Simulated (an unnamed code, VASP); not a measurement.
# One calculation of CsBe3Ge3, two programs

```
CELL_PARAMETERS angstrom
5.13752 0.00000 0.00000
0.00000 5.13752 0.00000
0.00000 0.00000 5.13752
ATOMIC_POSITIONS crystal
Cs 0.00000 0.00000 0.00000
Be 0.00000 0.50000 0.50000
Be 0.50000 0.00000 0.50000
Be 0.50000 0.50000 0.00000
Ge 0.50000 0.00000 0.00000
Ge 0.00000 0.50000 0.00000
Ge 0.00000 0.00000 0.50000
```

Change from the starting cell: species swapped into the Ca3PCl3 type (Pm-3m, No. 221).

Alike in both runs: task single point; functional PBE; k mesh 4 × 4 × 4; occupations gaussian, width 0.1 eV; no spin polarisation.

```csv
,VASP,unnamed code
version,VASP 6.6.1,unnamed code
potentials or method,"VASP PAW PBE potentials, release 64 (Cs_sv, Be, Ge_d)","scalar-relativistic, plane waves, PAW"
plane-wave cutoff (eV),520,420
valence electrons in the cell,57,57
```

```tsv
	VASP	unnamed code	unnamed code less VASP
gap on the k mesh at the Fermi level (eV)	none	none	-
pressure (GPa)	9.5	8.8	-0.72
```

A gap of «none» marks a metal or a gap that the smearing closes. With one functional, cell and mesh, what is left measures potentials, basis and numerics.

The runs have no spin-orbit coupling, so splittings on Cs are missing.

Run times:

|  | VASP | unnamed code |
| --- | --- | --- |
| wall time | not given | 3.5 s |
| run on | 1 core | 1 thread |
| processor | Intel Xeon Platinum 8488C (Sapphire Rapids) | Intel Xeon Platinum 8488C (Sapphire Rapids) |
| launch command | `mpirun -np 1 vasp_std > vasp.out` | `dft run input.yaml --threads 1 --pin off --max-ram 2048MiB --backend cpu --events-out ev --progress --plain --runs-dir out` |

Each time is that of a single run on a shared host, so it is rough. A time includes anything else that the run computed. The unnamed code was a development build. These times show the scale of the cost.
